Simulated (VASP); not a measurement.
Shape and ions are relaxed at each volume.

Given:

```cif
data_Ir2O4
_chemical_formula_sum 'Ir2 O4'
_space_group_name_H-M_alt 'P 1'
_space_group_IT_number 1
_cell_length_a 4.54355
_cell_length_b 4.54355
_cell_length_c 3.18821
_cell_angle_alpha 90.000
_cell_angle_beta 90.000
_cell_angle_gamma 90.000
loop_
_space_group_symop_operation_xyz
  'x, y, z'
loop_
_atom_site_label
_atom_site_type_symbol
_atom_site_fract_x
_atom_site_fract_y
_atom_site_fract_z
_atom_site_occupancy
Ir1 Ir 0.00000 0.00000 0.00000 1
Ir2 Ir 0.50000 0.50000 0.50000 1
O1 O 0.30846 0.30846 0.00000 1
O2 O 0.80846 0.19154 0.50000 1
O3 O 0.19154 0.80846 0.50000 1
O4 O 0.69154 0.69154 0.00000 1
```

Calculation: PBE GGA, VASP's PBE PAW potentials (set 64) (plane waves; VASP). Numerical set-up: 520 eV cut-off, 7×7×10 Γ-centred mesh, first-order Methfessel-Paxton smearing of 0.10 eV, potentials Ir O.

Question: Give the energy at these volumes per atom, relative to the lowest: 10.30, 10.63, 10.96, 11.29, 11.62 Å³.

Answer: 37.5, 9.1, 0.0, 7.2, 28.1 meV/atom. A third-order Birch-Murnaghan fit gives B0 = 263 GPa and B0′ = 4.8.

The compound is IrO2 in the rutile structure. It was relaxed first.
